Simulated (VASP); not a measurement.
Calculation: RPBE GGA, VASP's PBE PAW potentials (set 64) (plane waves; VASP).

Input for VASP

File KPOINTS:
```
Automatic mesh
0
Gamma
3 3 3
0 0 0
```

### INCAR
```
ALGO=Normal
EDIFF=1E-6
EDIFFG=-0.02
ENCUT=520
GGA=RP
IBRION=2
ISIF=3
ISMEAR=0
LASPH=T
LCHARG=F
LMAXMIX=4
LREAL=F
LWAVE=F
NELM=100
NSW=60
PREC=Accurate
SIGMA=0.05
SYSTEM=CsSnI3
```

POSCAR:
```
CsSnI3
1
    6.3895347542    -0.0000000000    -0.0000000000
    0.0000000000     6.3895347542    -0.0000000000
    0.0000000000     0.0000000000     6.3895347542
Cs Sn I
1 1 3
Direct
  0.0000000000   0.0000000000   0.0000000000
  0.5000000000   0.5000000000   0.5000000000
  0.5000000000   0.0000000000   0.5000000000
  0.0000000000   0.5000000000   0.5000000000
  0.5000000000   0.5000000000   0.0000000000
```

POTCAR, in this order: Cs_sv Sn_d I (PBE.64 set). Program: vasp_std.

What VASP printed:

**OUTCAR**
```
 ion  position               nearest neighbor table
   1  0.000  0.000  0.000-
   2  0.500  0.500  0.500-   3 3.19   4 3.19   5 3.19   5 3.19   3 3.19   4 3.19
   3  0.500  0.000  0.500-   2 3.19   2 3.19
   4  0.000  0.500  0.500-   2 3.19   2 3.19
   5  0.500  0.500  0.000-   2 3.19   2 3.19
  LATTYP: Found a simple cubic cell.
 ALAT       =     6.3895347542
 Subroutine PRICEL returns:
 Original cell was already a primitive cell.
 Subroutine GETGRP returns: Found 48 space group operations
The static configuration has the point symmetry O_h .
The dynamic configuration has the point symmetry O_h .
 Subroutine INISYM returns: Found 48 space group operations
 Subroutine IBZKPT returns following result:
 Found      4 irreducible k-points:

 Following reciprocal coordinates:
            Coordinates               Weight
  0.000000  0.000000  0.000000      1.000000
  0.333333  0.000000  0.000000      6.000000
  0.333333  0.333333  0.000000     12.000000
  0.333333  0.333333  0.333333      8.000000
   k-points           NKPTS =      4   k-points in BZ     NKDIM =      4   number of bands    NBANDS=     26
   number of dos      NEDOS =    301   number of ions     NIONS =      5
   total plane-waves  NPLWV = 110592
   dimension x,y,z NGX =    48 NGY =   48 NGZ =   48
   dimension x,y,z NGXF=    96 NGYF=   96 NGZF=   96
   ions per type =               1   1   3
   PREC   = accura    normal or accurate (medium, high low for compatibility)
   ISTART =      0    job   : 0-new  1-cont  2-samecut
   ICHARG =      2    charge: 1-file 2-atom 10-const
   ISPIN  =      1    spin polarized calculation?
   LNONCOLLINEAR =      F non collinear calculations
   LSORBIT =      F    spin-orbit coupling
   INIWAV =      1    electr: 0-lowe 1-rand  2-diag
   ENCUT  =  520.0 eV  38.22 Ry    6.18 a.u.  11.88 11.88 11.88*2*pi/ulx,y,z
   NELM   =    100;   NELMIN=  2; NELMDL= -5     # of ELM steps
   EDIFF  = 0.1E-05   stopping-criterion for ELM
   LREAL  =      F    real-space projection
   NLSPLINE    = F    spline interpolate recip. space projectors
   LMAXMIX     =    4 max onsite mixed and CHGCAR
   VOSKOWN=      0    Vosko Wilk Nusair interpolation
   EDIFFG = -.2E-01   stopping-criterion for IOM
   NSW    =     60    number of steps for IOM
   NBLOCK =      1;   KBLOCK =     60    inner block; outer block
   IBRION =      2    ionic relax: 0-MD 1-quasi-New 2-CG
   NFREE  =      1    steps in history (QN), initial steepest desc. (CG)
   ISIF   =      3    stress and relaxation
   ISYM   =      2    0-nonsym 1-usesym 2-fastsym
   TEIN   =    0.0    initial temperature
   TEBEG  =    0.0;   TEEND  =   0.0 temperature during run
   SMASS  =  -3.00    Nose mass-parameter (am)
   PSTRESS=    0.0 pullay stress
   NELECT =      44.0000    total number of electrons
   EFERMI =   0.00;   METHOD = LEGACY
   ISMEAR =     0;   SIGMA  =   0.05  broadening in eV -4-tet -1-fermi 0-gaus
   IALGO  =     38    algorithm
   LDIAG  =      T    sub-space diagonalisation (order eigenvalues)
   IMIX   =      4    mixing-type and parameters
     AMIX     =   0.40;   BMIX     =  1.00
     AMIX_MAG =   1.60;   BMIX_MAG =  1.00
     AMIN     =   0.10
   GGA     = RP    functional components
   VOSKOWN =     0    Vosko Wilk Nusair interpolation
   LHFCALC =     F    Hartree Fock is set to
   LHFONE  =     F    Hartree Fock one center treatment
   AEXX    =    0.0000 exact exchange contribution
   IVDW    =     0    specifies the selected vdW correction
   LEPSILON=     F    determine dielectric tensor
   LRPA    =     F    only Hartree local field effects (RPA)
  energy-cutoff  :      520.00
  volume of cell :      260.86
      direct lattice vectors                 reciprocal lattice vectors
     6.389534754  0.000000000  0.000000000     0.156505918  0.000000000  0.000000000
...
```

OSZICAR:
```
       N       E                     dE             d eps       ncg     rms          rms(c)
DAV:   1     0.346390165101E+03    0.34639E+03   -0.18091E+04   208   0.151E+03
DAV:   2     0.271101331275E+02   -0.31928E+03   -0.31415E+03   250   0.298E+02
DAV:   3    -0.120873828930E+02   -0.39198E+02   -0.39090E+02   244   0.118E+02
DAV:   4    -0.134159793214E+02   -0.13286E+01   -0.13274E+01   278   0.258E+01
DAV:   5    -0.134529316760E+02   -0.36952E-01   -0.36950E-01   304   0.371E+00    0.397E+00
DAV:   6    -0.131366489210E+02    0.31628E+00   -0.60783E-01   242   0.397E+00    0.271E+00
DAV:   7    -0.131204754142E+02    0.16174E-01   -0.37552E-01   244   0.262E+00    0.118E+00
DAV:   8    -0.131329036298E+02   -0.12428E-01   -0.56046E-02   220   0.169E+00    0.291E-01
DAV:   9    -0.131334237202E+02   -0.52009E-03   -0.64649E-03   256   0.611E-01    0.129E-01
DAV:  10    -0.131338650221E+02   -0.44130E-03   -0.10560E-03   248   0.190E-01    0.664E-02
DAV:  11    -0.131340632366E+02   -0.19821E-03   -0.78067E-04   232   0.197E-01    0.337E-02
DAV:  12    -0.131340706650E+02   -0.74285E-05   -0.55055E-05   264   0.495E-02    0.312E-02
DAV:  13    -0.131340701366E+02    0.52843E-06   -0.41441E-06   224   0.150E-02
   1 F= -.13134070E+02 E0= -.13134070E+02  d E =-.131341E+02
```

OUTCAR:
```
------------------------ aborting loop because EDIFF is reached ----------------------------------------
  FORCE on cell =-STRESS in cart. coord.  units (eV):
  Direction    XX          YY          ZZ          XY          YZ          ZX
  --------------------------------------------------------------------------------------
  Total       -0.0682231     -0.0682231     -0.0682231     -0.0000000      0.0000000      0.0000000
  in kB       -0.4190198     -0.4190198     -0.4190198     -0.0000000      0.0000000      0.0000000
  external PRESSURE =      -0.4190198 kB  Pullay stress =       0.0000000 kB
  volume of cell :      260.86
      direct lattice vectors                 reciprocal lattice vectors
     6.389534754  0.000000000  0.000000000     0.156505918  0.000000000  0.000000000
     0.000000000  6.389534754  0.000000000     0.000000000  0.156505918  0.000000000
     0.000000000  0.000000000  6.389534754     0.000000000  0.000000000  0.156505918
 POSITION                                       TOTAL-FORCE (eV/Angst)
 -----------------------------------------------------------------------------------
      0.00000      0.00000      0.00000         0.000000      0.000000      0.000000
      3.19477      3.19477      3.19477         0.000000      0.000000      0.000000
      3.19477      0.00000      3.19477         0.000000      0.000000      0.000000
      0.00000      3.19477      3.19477         0.000000      0.000000      0.000000
      3.19477      3.19477      0.00000         0.000000      0.000000      0.000000
 -----------------------------------------------------------------------------------
    total drift:                                0.000000     -0.000000     -0.000000
  FREE ENERGIE OF THE ION-ELECTRON SYSTEM (eV)
  ---------------------------------------------------
  free  energy   TOTEN  =       -13.1340701366 eV

  energy  without entropy=      -13.1340701366  energy(sigma->0) =      -13.13407014

 reached required accuracy - stopping structural energy minimisation
```
(Selected blocks of OUTCAR.)

File OUTCAR:
```
 val. band max:        0.7470651289   @ k =   0.3333   0.3333   0.3333

 cond. band min:       3.7856619724   @ k =   0.3333   0.3333   0.3333


 Fermi energy:         0.9884572187

 k-point     1 :       0.0000    0.0000    0.0000
  band No.  band energies     occupation
      1     -20.0732      2.00000
      2     -19.8745      2.00000
      3     -19.8745      2.00000
      4     -19.8668      2.00000
      5     -19.8668      2.00000
      6     -19.8668      2.00000
      7     -10.5776      2.00000
      8     -10.0298      2.00000
      9     -10.0298      2.00000
     10      -6.8609      2.00000
     11      -6.8609      2.00000
     12      -6.8609      2.00000
     13      -3.9045      2.00000
     14      -1.9576      2.00000
     15      -1.9576      2.00000
     16      -1.9576      2.00000
     17       0.1572      2.00000
     18       0.1572      2.00000
     19       0.1572      2.00000
     20       0.2732      2.00000
     21       0.2732      2.00000
     22       0.2732      2.00000
     23       4.8133      0.00000
     24       5.8142      0.00000
     25       5.8142      0.00000
     26       6.1153      0.00000

 k-point     2 :       0.3333    0.0000    0.0000
  band No.  band energies     occupation
      1     -20.0730      2.00000
      2     -19.8745      2.00000
      3     -19.8739      2.00000
      4     -19.8669      2.00000
      5     -19.8669      2.00000
      6     -19.8668      2.00000
      7     -10.4759      2.00000
      8     -10.1404      2.00000
      9     -10.0283      2.00000
     10      -6.8583      2.00000
     11      -6.8583      2.00000
     12      -6.8532      2.00000
     13      -4.4785      2.00000
     14      -1.8820      2.00000
     15      -1.8820      2.00000
     16      -0.7269      2.00000
     17       0.0162      2.00000
     18       0.0162      2.00000
     19       0.0692      2.00000
     20       0.2007      2.00000
     21       0.2007      2.00000
     22       0.3719      2.00000
...
```

Unless said otherwise, spin-orbit coupling is left out, though it shifts the bands of the heavy elements here. The band edges printed are those of the 3×3×3 mesh only. It misses the R point (0.5, 0.5, 0.5), where the cubic perovskite has its direct gap, so the gap they give is far too wide.

The compound is CsSnI3 in the cubic perovskite structure, the ideal cubic form; the compound distorts at low or room temperature. It was relaxed first, which changed the volume by +8 %. The start is the result of an earlier pass.
